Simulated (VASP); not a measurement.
Output of a VASP run:

**OSZICAR**
```
       N       E                     dE             d eps       ncg     rms          rms(c)
DAV:   1     0.123066735559E+03    0.12307E+03   -0.82740E+03  8175   0.137E+03
DAV:   2    -0.389612842942E+01   -0.12696E+03   -0.12377E+03  8276   0.325E+02
DAV:   3    -0.884553139871E+01   -0.49494E+01   -0.49250E+01  9768   0.716E+01
DAV:   4    -0.892569962236E+01   -0.80168E-01   -0.80141E-01  9903   0.835E+00
DAV:   5    -0.892873035811E+01   -0.30307E-02   -0.30307E-02 11023   0.141E+00    0.680E+00
DAV:   6    -0.875967324004E+01    0.16906E+00   -0.39395E-01  8948   0.951E+00    0.329E+00
DAV:   7    -0.872212711664E+01    0.37546E-01   -0.71058E-02 10064   0.528E+00    0.139E+00
DAV:   8    -0.871525969981E+01    0.68674E-02   -0.18585E-02  8654   0.134E+00    0.382E-01
DAV:   9    -0.871449707570E+01    0.76262E-03   -0.18684E-03 10047   0.759E-01    0.481E-02
DAV:  10    -0.871449779636E+01   -0.72066E-06   -0.38426E-05 10252   0.103E-01    0.220E-02
DAV:  11    -0.871449868154E+01   -0.88518E-06   -0.38798E-06  8906   0.184E-02
   1 F= -.87144987E+01 E0= -.87090164E+01  d E =-.109645E-01
```

**OUTCAR**
```
------------------------ aborting loop because EDIFF is reached ----------------------------------------
  FORCE on cell =-STRESS in cart. coord.  units (eV):
  Direction    XX          YY          ZZ          XY          YZ          ZX
  --------------------------------------------------------------------------------------
  Total        1.3442970      1.3438995      1.3277790     -0.0020518      0.0101907     -0.0080824
  in kB       62.7416221     62.7230682     61.9706835     -0.0957644      0.4756234     -0.3772276
  external PRESSURE =      62.4784579 kB  Pullay stress =       0.0000000 kB
  volume of cell :       34.33
      direct lattice vectors                 reciprocal lattice vectors
     3.250000000  0.000000000  0.000000000     0.307692308  0.000000000  0.000000000
     0.000000000  3.250000000  0.000000000     0.000000000  0.307692308  0.000000000
     0.000000000  0.000000000  3.250000000     0.000000000  0.000000000  0.307692308
 POSITION                                       TOTAL-FORCE (eV/Angst)
 -----------------------------------------------------------------------------------
      1.62923      1.61967      1.60376        -0.039855      0.050258      0.198971
      3.24577      0.00533      0.02124         0.039855     -0.050258     -0.198971
 -----------------------------------------------------------------------------------
    total drift:                                0.000668     -0.000847     -0.002590
  FREE ENERGIE OF THE ION-ELECTRON SYSTEM (eV)
  ---------------------------------------------------
  free  energy   TOTEN  =        -8.7144986815 eV

  energy  without entropy=       -8.7035341849  energy(sigma->0) =       -8.70901643
```
(Selected blocks of OUTCAR.)

File POSCAR:
```
PdIn
1
    3.2500000000     0.0000000000     0.0000000000
    0.0000000000     3.2500000000     0.0000000000
    0.0000000000     0.0000000000     3.2500000000
In Pd
1 1
Direct
  0.5013010000   0.4983590000   0.4934660000
 -0.0013010000   0.0016410000   0.0065340000
```

### Question
Write an INCAR and KPOINTS that could have produced this output.

### Answer
This is not unique; one that fits is the input of the run itself, PBE GGA, plane waves, VASP's PBE PAW potentials (set 64).

KPOINTS:
```
Automatic mesh
0
Gamma
8 8 8
0 0 0
```

### INCAR
```
LREAL = .FALSE.   ! projection in real space or not
ALGO = Normal
GGA = PE   ! PBE
NELM = 100   ! most electronic steps
LASPH = .TRUE.   ! aspherical one-centre terms
ENCUT = 300
PREC = Accurate
ISIF = 2   ! forces and stress, cell fixed
LWAVE = .FALSE.
LMAXMIX = 4
SIGMA = 0.136   ! width (eV)
ISMEAR = 0   ! Gaussian
EDIFF = 1E-6
LCHARG = .FALSE.
SYSTEM = PdIn
```

POTCAR, in this order: In_d Pd (PBE.64 set). Program: vasp_std.

At this cut-off the stress carries a Pulay error, which pulls relaxed volumes low.

The structure is a typed PdIn crystal. The cell was not relaxed at this level, atoms are displaced from their ideal sites. The electron count is odd and the run is not spin-polarised, which forces a metal.
